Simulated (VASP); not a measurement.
A cell of CsI (CsCl type) near equilibrium:

```xyz
2
Lattice="4.6688 0.0000 0.0000 0.0000 4.6688 0.0000 0.0000 0.0000 4.6688" Properties=species:S:1:pos:R:3 pbc="T T T"
Cs     0.0000     0.0000     0.0000
I      2.3344     2.3344     2.3344
```

The numbers are results of PBE GGA, VASP's PBE PAW potentials (set 64) (plane waves; VASP), not measurements.

Unless said otherwise, spin-orbit coupling is left out, though it shifts the bands of the heavy elements here.

```json
[
 {"run": "as it is", "ΔE (meV/atom)": "0.0", "σxx": "0.01", "σyy": "0.01", "σzz": "0.01", "largest shear component, with its sign (GPa)": "0.00", "largest force (eV/Å)": "0.000", "gap (eV)": "3.67"},
 {"run": "after one change", "ΔE (meV/atom)": "0.0", "σxx": "0.01", "σyy": "0.01", "σzz": "0.01", "largest shear component, with its sign (GPa)": "0.02", "largest force (eV/Å)": "0.000", "gap (eV)": "3.67"}
]
```
Stress is in GPa, positive when the cell is compressed; gaps are those on the k-mesh, and 0.00 means metallic.

Name the change that produced these shifts.
A) shear strain γ_yz = -0.5 %
B) uniaxial strain of +4.0 % along y
C) isotropic strain of +2.0 %

A, shear strain γ_yz = -0.5 %

The compound is CsI in the CsCl type structure.
